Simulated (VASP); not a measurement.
Consider the following.

```
Cu
1.0
    0.00000     1.78834     1.78834
    1.78834     0.00000     1.78834
    1.78834     1.78834     0.00000
Cu
1
Direct
  0.00000   0.00000   0.00000
```

Calculation: r2SCAN meta-GGA, VASP's PBE PAW potentials (set 64) (plane waves; VASP). Numerical set-up: 480 eV cut-off, 22×22×22 Γ-centred mesh, first-order Methfessel-Paxton smearing of 0.10 eV, potentials Cu.

Each row applies one change to this cell, which was relaxed at other settings and keeps the small stress of the first row; at a fixed cut-off the stress holds a Pulay part, so it need not integrate to ΔE exactly. Stress is in GPa, positive when the cell is compressed.

| change | ΔE (meV/atom) | σxx | σyy | σzz | largest shear component, with its sign (GPa) | largest force (eV/Å) |
|---|---|---|---|---|---|---|
| none | 0.0 | 0.37 | 0.37 | 0.37 | 0.00 | 0.000 |
| biaxial strain of +0.5 % in the xy plane | 0.0 | -1.32 | -1.32 | -1.13 | 0.00 | 0.000 |
| biaxial strain of -0.5 % in the xy plane | 1.2 | 2.16 | 2.16 | 1.92 | 0.00 | 0.000 |
| biaxial strain of +1.0 % in the xy plane | 1.2 | -2.94 | -2.94 | -2.50 | 0.00 | 0.000 |
| biaxial strain of -1.0 % in the xy plane | ? | ? | ? | ? | ? | ? |
| biaxial strain of +1.5 % in the xy plane | 3.5 | -4.51 | -4.51 | -3.73 | 0.00 | 0.000 |
| biaxial strain of -1.5 % in the xy plane | 7.8 | 6.10 | 6.10 | 5.16 | 0.00 | 0.000 |
| biaxial strain of +2.0 % in the xy plane | 7.0 | -6.00 | -6.00 | -4.90 | 0.00 | 0.000 |
| biaxial strain of -2.0 % in the xy plane | 13.2 | 8.23 | 8.23 | 6.92 | 0.00 | 0.000 |
| biaxial strain of +2.5 % in the xy plane | 11.6 | -7.29 | -7.29 | -5.98 | 0.00 | 0.000 |
| biaxial strain of -2.5 % in the xy plane | ? | ? | ? | ? | ? | ? |
| biaxial strain of +3.0 % in the xy plane | 17.1 | -8.54 | -8.54 | -7.08 | 0.00 | 0.000 |
| biaxial strain of -3.0 % in the xy plane | 28.5 | 12.88 | 12.88 | 10.63 | 0.00 | 0.000 |

Question: Fill in the missing entries.

Answer: 
- biaxial strain of -2.5 % in the xy plane, ΔE (meV/atom): 20.0
- biaxial strain of -2.5 % in the xy plane, σxx: 10.49
- biaxial strain of -2.5 % in the xy plane, σyy: 10.49
- biaxial strain of -2.5 % in the xy plane, σzz: 8.74
- biaxial strain of -2.5 % in the xy plane, largest shear component, with its sign (GPa): 0.00
- biaxial strain of -2.5 % in the xy plane, largest force (eV/Å): 0.000
- biaxial strain of -1.0 % in the xy plane, ΔE (meV/atom): 3.8
- biaxial strain of -1.0 % in the xy plane, σxx: 4.08
- biaxial strain of -1.0 % in the xy plane, σyy: 4.08
- biaxial strain of -1.0 % in the xy plane, σzz: 3.50
- biaxial strain of -1.0 % in the xy plane, largest shear component, with its sign (GPa): 0.00
- biaxial strain of -1.0 % in the xy plane, largest force (eV/Å): 0.000

Failed runs are left out, and for metals the shear rows, which the mesh's noise covers.

The compound is Cu in the fcc structure.
